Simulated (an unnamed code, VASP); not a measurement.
# Cross-check of TlHg2 between VASP and the unnamed code

One calculation is typed for both programs; each brings its own data sets. How far apart do they land? The cell is generated by rule, not measured, and may not be a known phase. The two relaxations start from unlike cells of this crystal (the structure described is the unnamed code's start), so only their ends are compared.

Main program and level: unnamed code; plane waves, with VASP 6.6.1 beside it; PBEsol.

The structure was built from a prototype and need not be the compound's stable phase.

**1. The structure**

Symmetry: Imma, No. 74, orthorhombic system. The conventional cell has a = 5.310 Å, b = 6.226 Å, c = 9.197 Å, α = 90.00°, β = 90.00°, γ = 90.00°. Tl has 2 Tl at 3.13 Å and 10 Hg at 3.33 to 3.49 Å nearest. Nearest to Hg lie 5 Hg at 3.05 to 3.18 Å and 5 Tl at 3.33 to 3.49 Å. Farther neighbours are not listed.

**2. VASP: relaxation of cell and atoms, PBEsol**

The relaxed volume is the usual yardstick between codes: in a stiff, nearly cubic crystal its relative difference is about their pressure difference at one cell divided by the bulk modulus.

Lines of VASP's logs that name or quote its potential files are left out.

File INCAR:

```
SYSTEM = TlHg2
PREC = Accurate
ENCUT = 500
EDIFF = 1E-07
NELM = 120
ISMEAR = 1
SIGMA = 0.15
LREAL = .FALSE.
ALGO = Normal
GGA = PS
NBANDS = 45
LORBIT = 11
LWAVE = .FALSE.
LCHARG = .FALSE.
ISIF = 3
IBRION = 2
NSW = 80
EDIFFG = -0.005
LASPH = .TRUE.
GGA_COMPAT = .FALSE.
NELMIN = 4
KPAR = 2
```

File POSCAR:

```
TlHg2
1.0
   -5.0208460478      0.0000028354      0.0000000000
   -2.5104254902     -4.5265947711     -3.4063303454
   -2.5104254902     -4.5265947711      3.4063303454
Tl Hg
2 4
Direct
    0.9765870085      0.0234129772      0.0234129772
    0.0234129915      0.4765870228      0.4765870228
    0.3354802903      0.8966154487      0.4324238450
    0.3354802903      0.4324238450      0.8966154487
    0.6645198184      0.0675760462      0.6033844425
    0.6645198184      0.6033844425      0.0675760462
```

File KPOINTS:

```
Automatic mesh
0
Gamma
6 6 6
0 0 0
```

PAW data sets: Tl_d and Hg (PBE family, release 64).

Run with:

```
mpirun -np 2 vasp_std
```

Numbers of over 12 decimals in the logs are rounded to 6 here.

Log:

```text
[banner, memory and clock lines left out]
running    2 mpi-ranks, on    1 nodes
 distrk:  each k-point on    1 cores,    2 groups
 distr:  one band on    1 cores,    1 groups

 POSCAR found type information on POSCAR TlHg
 POSCAR found :  2 types and       6 ions
|                                                                             |
|               ----> ADVICE to this user running VASP <----                  |
|                                                                             |
|     You enforced a specific xc type in the INCAR file but a different       |
|     [... a line on the potential file left out ...]
|     I HOPE YOU KNOW WHAT YOU ARE DOING!                                     |
|                                                                             |

 LDA part: xc-table for (Slater+PW92), standard interpolation
 POSCAR, INCAR and KPOINTS ok, starting setup
 FFT: planning ... GRIDC
 FFT: planning ... GRID_SOFT
 FFT: planning ... GRID
 WAVECAR not read
 entering main loop
       N       E                     dE             d eps       ncg     rms          rms(c)
DAV:   1     0.554153445260E+03    0.55415E+03   -0.37351E+04  4140   0.153E+03
DAV:   2     0.127060180725E+02   -0.54145E+03   -0.52413E+03  4320   0.395E+02
DAV:   3    -0.792646268519E+01   -0.20632E+02   -0.20367E+02  4557   0.776E+01
DAV:   4    -0.807566574835E+01   -0.14920E+00   -0.14909E+00  4408   0.556E+00
DAV:   5    -0.807672634941E+01   -0.10606E-02   -0.10606E-02  4451   0.541E-01    0.762E+00
DAV:   6    -0.766405101034E+01    0.41268E+00   -0.11989E+00  4561   0.734E+00    0.587E+00
DAV:   7    -0.763917331883E+01    0.24878E-01   -0.15222E-01  4405   0.182E+00    0.311E+00
DAV:   8    -0.763478537071E+01    0.43879E-02   -0.17479E-02  4305   0.102E+00    0.299E-01
DAV:   9    -0.763450739713E+01    0.27797E-03   -0.28544E-03  4551   0.409E-01    0.716E-02
DAV:  10    -0.763449721109E+01    0.10186E-04   -0.30242E-04  4330   0.115E-01    0.179E-02
DAV:  11    -0.763449652702E+01    0.68407E-06   -0.82864E-05  4411   0.599E-02    0.157E-02
DAV:  12    -0.763449762413E+01   -0.10971E-05   -0.76760E-06  4360   0.191E-02    0.139E-03
DAV:  13    -0.763449745801E+01    0.16612E-06   -0.43464E-07  3693   0.290E-03    0.121E-03
DAV:  14    -0.763449745665E+01    0.13633E-08   -0.96737E-08  2313   0.191E-03
   1 F= -.76344975E+01 E0= -.76363792E+01  d E =-.763450E+01
 curvature:   0.00 expect dE= 0.000E+00 dE for cont linesearch  0.000E+00
 trial: gam= 0.00000 g(F)=  0.268E-05 g(S)=  0.180E-04 ort = 0.000E+00 (trialstep = 0.100E+01)
 search vector abs. value=  0.207E-04
 bond charge predicted
       N       E                     dE             d eps       ncg     rms          rms(c)
DAV:   1    -0.763470805217E+01   -0.21059E-03   -0.63391E-03  4335   0.487E-01    0.891E-02
DAV:   2    -0.763453758097E+01    0.17047E-03   -0.45092E-04  4355   0.155E-01    0.313E-02
DAV:   3    -0.763451601100E+01    0.21570E-04   -0.49469E-05  4383   0.417E-02    0.251E-02
DAV:   4    -0.763451299657E+01    0.30144E-05   -0.93659E-06  4298   0.198E-02    0.484E-03
DAV:   5    -0.763451294692E+01    0.49644E-07   -0.19603E-06  4514   0.100E-02    0.268E-03
DAV:   6    -0.763451308667E+01   -0.13975E-06   -0.13410E-07  2984   0.184E-03    0.129E-03
DAV:   7    -0.763451310562E+01   -0.18945E-07   -0.33021E-08  2145   0.134E-03
   2 F= -.76345131E+01 E0= -.76363959E+01  d E =-.156490E-04
 trial-energy change:   -0.000016  1 .order   -0.000016   -0.000021   -0.000011
 step:   2.1548(harm=  2.1548)  dis= 0.00052  next Energy=    -7.634520 (dE=-0.223E-04)
 reached required accuracy - stopping structural energy minimisation
```

OUTCAR, selected parts (step 2):

```text
ion  position               nearest neighbor table
   1  0.977  0.023  0.023-   3 3.36   4 3.36   3 3.36   4 3.36   6 3.36   5 3.36   5 3.42   6 3.42
                             5 3.42   6 3.42   2 3.43   2 3.43   3 3.61   4 3.61
   2  0.023  0.477  0.477-   5 3.36   6 3.36   6 3.36   5 3.36   4 3.36   3 3.36   3 3.42   4 3.42
                             3 3.42   4 3.42   1 3.43   1 3.43   5 3.61   6 3.61
   3  0.335  0.897  0.432-   5 2.95   5 2.95   6 2.99   4 3.16   1 3.36   1 3.36   2 3.36   2 3.42
                             2 3.42   1 3.61   4 3.65
   4  0.335  0.432  0.897-   6 2.95   6 2.95   5 2.99   3 3.16   1 3.36   1 3.36   2 3.36   2 3.42
                             2 3.42   1 3.61   3 3.65
   5  0.665  0.068  0.603-   3 2.95   3 2.95   4 2.99   6 3.16   2 3.36   2 3.36   1 3.36   1 3.42
                             1 3.42   2 3.61   6 3.65
   6  0.665  0.603  0.068-   4 2.95   4 2.95   3 2.99   5 3.16   2 3.36   2 3.36   1 3.36   1 3.42
                             1 3.42   2 3.61   5 3.65

  LATTYP: Found a body centered orthorhombic cell.
 ALAT       =     5.0208460478
 B/A-ratio  =     1.3568750418
 C/A-ratio  =     1.8031208867

 Subroutine GETGRP returns: Found  8 space group operations
 (whereof  4 operations were pure point group operations)

The static configuration has the point symmetry C_2v.
 The point group associated with its full space group is D_2h.

 Found     46 irreducible k-points:

   k-points           NKPTS =     46   k-points in BZ     NKDIM =     46   number of bands    NBANDS=     45

   dimension x,y,z NGX =    40 NGY =   48 NGZ =   48
   dimension x,y,z NGXF=    80 NGYF=   96 NGZF=   96

   ENCUT  =  500.0 eV  36.75 Ry    6.06 a.u.   9.15 11.30 11.30*2*pi/ulx,y,z

   NELECT =      74.0000    total number of electrons

 k-points in reciprocal lattice and weights: Automatic mesh
   0.00000000  0.00000000  0.00000000       0.005
   0.16666667 -0.00000000 -0.00000000       0.019
   0.33333333 -0.00000000 -0.00000000       0.019
   0.50000000 -0.00000000 -0.00000000       0.009
   0.00000000  0.16666667  0.00000000       0.019
   0.16666667  0.16666667  0.00000000       0.019
   0.33333333  0.16666667  0.00000000       0.037
   0.50000000  0.16666667  0.00000000       0.037
  -0.33333333  0.16666667  0.00000000       0.037
[...]
0.00000000 -0.33333333  0.33333333       0.009
   0.00000000  0.50000000  0.50000000       0.005

 average (electrostatic) potential at core
       1 -85.3811       2 -85.3811       3 -39.3176       4 -39.3176       5 -39.3176
       6 -39.3176

 E-fermi :   3.9820

 k-point     1 :       0.0000    0.0000    0.0000
  band No.  band energies     occupation
    ...
     33       0.7125      2.00000
     34       0.8606      2.00000
     35       1.0819      2.00000
     36       2.6749      2.00000
     37       3.4837      2.00003
     38       5.1500     -0.00000
     39       5.1779     -0.00000
     40       5.3408     -0.00000
     41       5.5060     -0.00000
     42       5.5661     -0.00000
    ...

 k-point     2 :       0.1667   -0.0000   -0.0000
  band No.  band energies     occupation
    ...
     35       1.6782      2.00000
     36       2.3498      2.00000
     37       3.0025      2.00000
     38       3.6709      2.01249
     39       3.6900      2.01892
     40       4.7541     -0.00000
     41       5.4328     -0.00000
     42       7.2302      0.00000
     43       8.1661      0.00000
     44       8.3849      0.00000
    ...

 k-point     3 :       0.3333   -0.0000   -0.0000
  band No.  band energies     occupation
    ...
     35       1.5917      2.00000
     36       1.8868      2.00000
     37       2.5599      2.00000
     38       3.0812      2.00000
     39       3.3712      2.00000
     40       4.7588     -0.00000
     41       7.0997      0.00000
     42       7.9627      0.00000
     43       8.6576      0.00000
     44       9.5494      0.00000
    ...

  Total       -0.0097656      0.0221600     -0.0138251      0.0000000      0.0000000      0.0000000
  in kB       -0.1010935      0.2294004     -0.1431181      0.0000002      0.0000000      0.0000000
  external PRESSURE =      -0.0049370 kB  Pullay stress =       0.0000000 kB

  energy-cutoff  :      500.00
  volume of cell :      154.77
      direct lattice vectors                 reciprocal lattice vectors
    -5.019541218  0.000002835  0.000000000    -0.199221332  0.110446928  0.000000000
    -2.509773075 -4.527064212 -3.405451082    -0.000000062 -0.110446819 -0.146823427
    -2.509773075 -4.527064212  3.405451082    -0.000000062 -0.110446819  0.146823427

 POSITION                                       TOTAL-FORCE (eV/Angst)
 -----------------------------------------------------------------------------------
     -5.01954     -0.21222      0.00000        -0.000000     -0.004859      0.000000
     -2.50977     -4.31484      0.00000         0.000000      0.004859      0.000000
     -5.01954     -6.01660     -1.58074         0.000000      0.001497      0.000613
     -5.01954     -6.01660      1.58074         0.000000      0.001497     -0.000613
     -5.01954     -3.03752      1.82471        -0.000000     -0.001497      0.000613
     -5.01954     -3.03752     -1.82471        -0.000000     -0.001497     -0.000613
 -----------------------------------------------------------------------------------
    total drift:                                0.000056     -0.000634     -0.000012

  FREE ENERGIE OF THE ION-ELECTRON SYSTEM (eV)
  ---------------------------------------------------
  free  energy   TOTEN  =        -7.6345131056 eV

  energy  without entropy=       -7.6401615974  energy(sigma->0) =       -7.63639594

 reached required accuracy - stopping structural energy minimisation

 total charge
# of ion       s       p       d       tot
------------------------------------------
    1        1.200   0.320   9.649  11.170
    2        1.200   0.320   9.649  11.170
    3        0.896   0.264   9.305  10.465
    4        0.896   0.264   9.305  10.465
    5        0.896   0.264   9.305  10.465
    6        0.896   0.264   9.305  10.465
--------------------------------------------------
tot          5.984   1.697  56.519  64.200

[... 3 further parts left out ...]
```

(Part 1 of 2 ends here.)

[Lines on the potential files, build, host, timing and source positions are cut from VASP's logs without a mark.]

[Logs are printed without paths, hosts, clocks, repeated set-up lines and the standing remarks that a program may print on its own settings, such as how far it seeks lower states.]

[Hosts, paths, dates, database ids (printed as entryN), source tags and the programs' standing remarks are cut or masked in the printed files.]

[VASP runs that did not converge can be left out without a line of their own.]
